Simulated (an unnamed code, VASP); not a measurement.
# GeSe2: VASP beside the unnamed code, part 2 of 2

Aim: how closely do two programs agree when they are given the same cell, functional and k mesh? The cell is taken from a series of runs on this material, whose earlier steps may have relaxed, scaled, displaced or heated it; both programs get it as it stands.

VASP 6.6.1 and the unnamed code.

So far: Set-up; VASP: zone-centre phonons, PBE.

### 3. The unnamed code: zone-centre phonons, PBE

Level of this step: the unnamed code beside VASP: Kohn-Sham DFT, plane waves, PBE (unnamed code).

The unnamed code runs on its PAW soft_1 files.

The same cell, functional, mesh and smearing now go to the unnamed code, which takes its cutoff from its data sets.

input.yaml reads:

```yaml
crystal:
  lattice:
    - [3.7108395442, 0.0, 0.0]
    - [-1.8554197721, 3.2136813146, 0.0]
    - [0.0, 0.0, 30.46]
  atoms:
    - { symbol: Ge, position: [0.3333333333, 0.6666666667, 0.3282994091] }
    - { symbol: Se, position: [0.6666666667, 0.3333333333, 0.3827713749] }
    - { symbol: Se, position: [0.6666666667, 0.3333333333, 0.2738274433] }
  periodic: [true, true, false]
kpoints:
  mp_grid: { grid: [15, 15, 1] }
hamiltonian:
  xc: pbe
  pseudopotentials: { kind: paw, paw: { folder: soft_1 } }
scf:
  occupations: { method: methfessel_paxton, width: 0.2 }
output:
  eigenvalues: true
phonons:
  method: dfpt
```

Command:

```sh
dft run input.yaml --threads 4 --pin off --max-ram 16384MiB --backend cpu --events-out ev --progress --plain --runs-dir out
```

Numbers of over 12 decimals in the logs are rounded to 6 here.

The program printed:

```text
Warning: crystal.symmetry: narrowed to the stabiliser of the run's FFT grids — unitary ops 12 → 6. A phonons.method: dfpt run fills in the rows of the dynamical matrix that it does not solve by its symmetry operations, which is exact only for operations that map its FFT grids onto themselves: filled in by any other, the frequencies could depend on the order in which like atoms are typed, or, by more than the grids' own error, on where the crystal sits among the grids' points. Excluded: 6 operations. The run can therefore solve more perturbations, solve them on more k-points, or both, and cost more. [rest of the remark cut]
Engine: dft, aarch64-unknown-linux-gnu
Pseudopotentials: kind: paw
Pseudopotential: Ge, paw, valence charge 14, recommended cutoff 420 eV (normal), soft_1/Ge.paw
Pseudopotential: Se, paw, valence charge 16, recommended cutoff 420 eV (normal), soft_1/Se.paw
Functional definition: PBE
  parameter kappa = 0.804
  parameter beta = 0.066725
  exchange = pbe_x(kappa = kappa, mu = beta*pi^2/3)
  correlation = pbe_c(beta = beta)
Crystal: 3 atoms, lattice volume = 363.249 Å³
Basis set: ecut = 420 eV, 7121 PW (Γ), exchange–correlation on 50×50×432 points (8 copies of the dense FFT grid, shifted against one another)
Bands: 28, of which v1, the nominal top of the filled ones, is band 23 counted from 1 (22 counted from 0)
Symmetry: 12 space group operations
k-points: 64 of 225 (irreducible under 2 space group operations, time reversal used)
Non-local potential: Ge, projectors of the file, l = 0: 2, l = 1: 2, l = 2: 3, l = 3: 1
Non-local potential: Se, projectors of the file, l = 0: 2, l = 1: 2, l = 2: 3, l = 3: 1
PAW form: soft (Blöchl's): semilocal exchange-correlation on the pseudo side does not see the compensation charge
PAW one-centre angular grid: Ge, 590 points (default); XC on 64 Gauss nodes
PAW one-centre angular grid: Se, 590 points (default); XC on 64 Gauss nodes
Initial density: superposition of atomic densities (neutral atoms: chi_scale 0, normalization atom)
Initial wavefunctions: pseudopotential atomic-orbital guess
Functional: x = pbe(κ = 0.804, μ = 0.219515), c = pbe(β = 0.066725)
iter 1 solved again at ethr=1.64e-3 eV; its pass at ethr=3.10e-3 eV (dr2=7.57e-1 eV) is discarded
SCF iter   1: F=—  HF=-15232.714505 eV  |F-HF|=—  |Δ(HF+E_count)|=         —  Δρ=1.30e-2  dr2=7.59e-1  ethr=1.64e-3  ⟨swp⟩=1.0  Hψ=12447  notcnv=0
preconditioner: auto → LDOS  [insulator: Δε(μ)=0.136 eV  Ē_g=9.358 eV  σ=0.200 eV  W_gap=0.51  n_scr=18 (ndim 8)  ℏωp=7.8 eV  f_vac=0.766  D(μ)=1.71/eV (n_scr^D=8)  ε∞_Penn≈1.7  β→1.0]
SCF iter   2: F=—  HF=-15232.562169 eV  |F-HF|=—  |Δ(HF+E_count)|=   1.52e-1  S|Δr|=    0.00e0  Δρ=4.60e-3  dr2=9.06e-2  ethr=1.64e-3  ⟨swp⟩=3.5  Hψ=3254  notcnv=0
SCF iter   3: F=—  HF=-15232.544730 eV  |F-HF|=—  |Δ(HF+E_count)|=   1.74e-2  S|Δr|=    0.00e0  Δρ=1.16e-3  dr2=5.56e-3  ethr=1.97e-4  ⟨swp⟩=2.8  Hψ=3561  notcnv=0  defer=2
SCF iter   4: F=—  HF=-15232.542390 eV  |F-HF|=—  |Δ(HF+E_count)|=   2.34e-3  S|Δr|=    0.00e0  Δρ=2.30e-4  dr2=1.17e-4  ethr=1.21e-5  ⟨swp⟩=3.0  Hψ=3753  notcnv=0  defer=2
SCF iter   5: F=—  HF=-15232.542340 eV  |F-HF|=—  |Δ(HF+E_count)|=   5.04e-5  S|Δr|=    0.00e0  Δρ=8.99e-5  dr2=3.51e-5  ethr=2.53e-7  ⟨swp⟩=3.0  Hψ=3656  notcnv=0  defer=2
SCF iter   6: F=—  HF=-15232.542347 eV  |F-HF|=—  |Δ(HF+E_count)|=   7.58e-6  S|Δr|=    0.00e0  Δρ=2.77e-5  dr2=3.81e-6  ethr=7.63e-8  ⟨swp⟩=2.1  Hψ=2675  notcnv=0  defer=2
SCF iter   7: F=—  HF=-15232.542385 eV  |F-HF|=—  |Δ(HF+E_count)|=   3.79e-5  S|Δr|=    0.00e0  Δρ=9.15e-6  dr2=3.12e-7  ethr=8.29e-9  ⟨swp⟩=4.0  Hψ=4106  notcnv=0  defer=2
SCF iter   8: F=—  HF=-15232.542386 eV  |F-HF|=—  |Δ(HF+E_count)|=   1.20e-7  S|Δr|=    0.00e0  Δρ=2.00e-6  dr2=2.09e-8  ethr=6.79e-10  ⟨swp⟩=2.0  Hψ=3370  notcnv=0  defer=2
SCF iter   9: F=—  HF=-15232.542386 eV  |F-HF|=—  |Δ(HF+E_count)|=   6.51e-8  S|Δr|=    0.00e0  Δρ=3.79e-7  dr2=7.56e-10  ethr=4.54e-11  ⟨swp⟩=3.0  Hψ=3804  notcnv=0  defer=2
SCF iter  10: F=—  HF=-15232.542386 eV  |F-HF|=—  |Δ(HF+E_count)|=   6.31e-9  S|Δr|=    0.00e0  Δρ=1.62e-7  dr2=1.22e-10  ethr=1.64e-12  ⟨swp⟩=3.0  Hψ=3872  notcnv=0  defer=2
SCF iter  11: F=-15232.542386 eV  HF=-15232.542386 eV  |F-HF|=8.00e-11  |Δ(HF+E_count)|=  9.77e-10  S|Δr|=    0.00e0  Δρ=3.54e-8  dr2=7.29e-12  ethr=1.00e-12  ⟨swp⟩=10.2  Hψ=12553  notcnv=0
SCF 1 converged in 11 iterations: F = -15232.542386 eV  dr2 = 7.29e-12
  greatest PAW one-centre occupation: 1.000 electrons in one spin orbital (limit 2), on the Se atom at site 1 (counted from 0), in its partial waves of l = 2
DFPT response loops at Γ: preconditioner auto → none (partly filled bands, converged f_vac=0.768); β = 0.50; Broyden in place of MSR1
SCF converged after 11 iterations
Stability not checked: this state was not tested for a lower state beside it, because cold or Methfessel-Paxton smearing, or corrected tetrahedra, fill the levels in a way that the test cannot read (fill_not_monotonic; see scf.lower_state_search)
Free energy (F): -15232.542386 eV
Harris-Foulkes:  -15232.542386 eV  (|F-HF|=8.00e-11)
Internal energy: -15232.546016 eV  (E = F + TS)
E sigma→0 (E₀):  -15232.543293 eV
Entropy (-TS):   0.003630 eV (1.210 meV/atom)
Fermi energy:    -5.818155 eV
Step filling:    the computed levels leave a gap of 0.0000 eV = 0.0 smearing widths at the electron count; against every level under it full and every level over it empty, smearing changes F+E_penalty+E_count by +0.432 meV and its σ→0 estimate by -0.476 meV
--- Per-component energies (eV) ---
  E_band       = -1546.223288
  E_kinetic    = 308.801555
  E_local      = -102771.407990  (includes V_loc(G=0)·N_el)
  E_nonlocal   = -490.797617
  E_hartree    = 51158.548558
  E_xc         = -238.672983
  E_vxc        = -241.535352  (∫ρ·V_xc dr)
  E_paw        = -6273.718992  (= ΣΔE_a)
  E_vpaw       = -668.379732  (= ΣTr[D̂ρ^β])
  E_aug_tail   = -0.000711  (compensation charges beyond the density's cutoff)
  E_ewald      = 43074.702165
  E_smearing   = 0.003630  (= −TS)
  E_closure    = 0.000000  (closes the sum)
  Σ components = -15232.542386   (vs F -15232.542386, Δ=0.00e0)
--- Band table (eV; the first three rows and the last of 64) ---
  k-point 0: bands = [... 19 lower, -6.5770, -6.5770, -5.6762, -5.4981, -5.4981, -2.2826, -2.2826, -2.2698, ... 1 higher]
  k-point 1: bands = [... 19 lower, -7.1441, -6.6718, -5.8026, -5.5429, -5.2449, -2.4106, -2.1747, -1.9958, ... 1 higher]
  k-point 2: bands = [... 19 lower, -7.4234, -6.9142, -6.4010, -5.6649, -4.8728, -2.5930, -1.9119, -1.4832, ... 1 higher]
  k-point 63: bands = [... 19 lower, -9.3318, -9.1452, -7.2488, -6.1036, -5.2423, -2.6491, -1.3423, -0.8095, ... 1 higher]
--- Phonons (Γ-DFPT): 6 representative perturbations + reference, on 64 of 225 k-points (Σ response iterations 25) ---
  ASR residual: 1.666e-4 → 0.000e0 eV/Å²; symmetrization residual: 3.196e-5 eV/Å²
  The last average, over the group as it would stand without the narrowing to the FFT grids, took up to 3.577e-5 eV/Å² of the zone centre's force constants
  ASR residual per site (eV/Å²): 1.02e-4 1.67e-4 3.24e-5
  Γ frequencies (cm⁻¹): -114.56 -114.56 0.00 0.00 0.00 107.19 107.19 174.85 175.96
  non-analytic LO–TO correction: not included (Born effective charges unavailable; polar crystals: no LO–TO splitting at Γ)
```

The job ended after 2.4 min (4 threads of Arm Neoverse V1, shared host; peak memory 2.3 GiB).

### 4. Side by side

Known differences besides the potentials themselves: the unnamed code cuts the interaction across the vacuum, VASP repeats the sheet without a dipole correction; the data sets hold 46 valence electrons in the unnamed code (on its PAW soft_1 files) and 26 in VASP; the cutoff is 420 eV in the unnamed code and 500 eV in VASP. Total energies have different zeros and are not compared.

Compared:

| quantity | unnamed code | VASP | difference |
| --- | --- | --- | --- |
| optical mode 1 to 2 (imaginary, printed as negative) (cm⁻¹) | -114.6 | -114.5 | -0.1 |
| optical mode 3 to 4 (cm⁻¹) | 107.2 | 106.6 | +0.58 % |
| optical mode 5 (cm⁻¹) | 174.8 | 175.2 | -0.19 % |
| optical mode 6 (cm⁻¹) | 176.0 | 176.2 | -0.15 % |

Modes are paired by rising frequency, not by their patterns, so a pair may set unlike modes beside each other; they are those without the splitting of longitudinal modes. Where the cell holds vacuum, a pressure given here is an average over it and none of the material.

### 5. Outcome

```yaml
r_m_s_difference_of_the_optical_zone_centre_modes_each_program_s_sorted_by_frequency_zone_centre_phonons_pbe: 0.40 cm⁻¹
difference_in_optical_mode_3_to_4_zone_centre_phonons_pbe: +0.6 %
```

**Reading.** The r.m.s. difference of the optical zone-centre modes, each program's sorted by frequency is 0.40 cm⁻¹ (zone-centre phonons, PBE). The data sets hold unlike numbers of valence electrons (46 in the unnamed code and 26 in VASP), so part of the differences may come from the potentials. Among the rows given in per cent, the largest difference of the zone-centre phonons, PBE pair is in optical mode 3 to 4, +0.6 %. Such differences can come from data sets, numerical settings and the points named under the comparisons, not from the functional's error against experiment.

[Lines on the potential files, build, host, timing and source positions are cut from VASP's logs without a mark.]

[Logs are printed without paths, hosts, clocks, repeated set-up lines and the standing remarks that a program may print on its own settings, such as how far it seeks lower states.]

[Hosts, paths, dates, database ids (printed as entryN), source tags and the programs' standing remarks are cut or masked in the printed files.]

[VASP runs that did not converge can be left out without a line of their own.]
